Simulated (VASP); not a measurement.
VASP runs on GaN (space group F-43m) share one base input (PBE GGA, plane waves, VASP's PBE PAW potentials (set 64)) and change the settings named in each case.

**POSCAR**
```
GaN
1
    0.0000000000     2.2780630000     2.2780630000
    2.2780630000     0.0000000000     2.2780630000
    2.2780630000     2.2780630000     0.0000000000
Ga N
1 1
Direct
  0.0000000000   0.0000000000   0.0000000000
  0.7500000000   0.7500000000   0.7500000000
```

**INCAR**
```
SYSTEM = GaN
PREC = Accurate
ENCUT = 400
EDIFF = 1E-6
NELM = 100
ALGO = Normal
LREAL = .FALSE.
LASPH = .TRUE.
ISMEAR = 0
SIGMA = 0.01
GGA = PE
LMAXMIX = 4
LWAVE = .FALSE.
LCHARG = .FALSE.
ISIF = 2
```

File KPOINTS:
```
Automatic mesh
0
Gamma
6 6 6
0 0 0
```

POTCAR, in this order: Ga_d N (PBE.64 set). Program: vasp_std.

```json
[
 {"change": "base run", "E(σ→0) (eV/atom)": "-6.0756", "pressure (GPa)": "-4.11"},
 {"change": "GGA = PS", "E(σ→0) (eV/atom)": "(withheld)", "pressure (GPa)": "(withheld)"},
 {"change": "GGA_COMPAT = .FALSE., LNONCOLLINEAR = .TRUE., LSORBIT = .TRUE., MAGMOM = 0.0 0.0 0.0 0.0 0.0 0.0, program vasp_ncl", "E(σ→0) (eV/atom)": "-6.0783", "pressure (GPa)": "-4.30"},
 {"change": "KPOINTS 1×1×1 Γ-centred mesh", "E(σ→0) (eV/atom)": "2.0146", "pressure (GPa)": "47.46"}
]
```

**Question.** Complete the blanks.

**Answer.** 
- GGA = PS, E(σ→0) (eV/atom): -6.5502
- GGA = PS, pressure (GPa): -10.21

Energies of different potentials or functionals have different zeros.  At this cut-off the pressure may carry a Pulay error.

The structure comes from a computed database's GaN entry; how it stands against other phases isn't given here. The cell was not relaxed at this level, its lattice was scaled by up to 2.5 %.
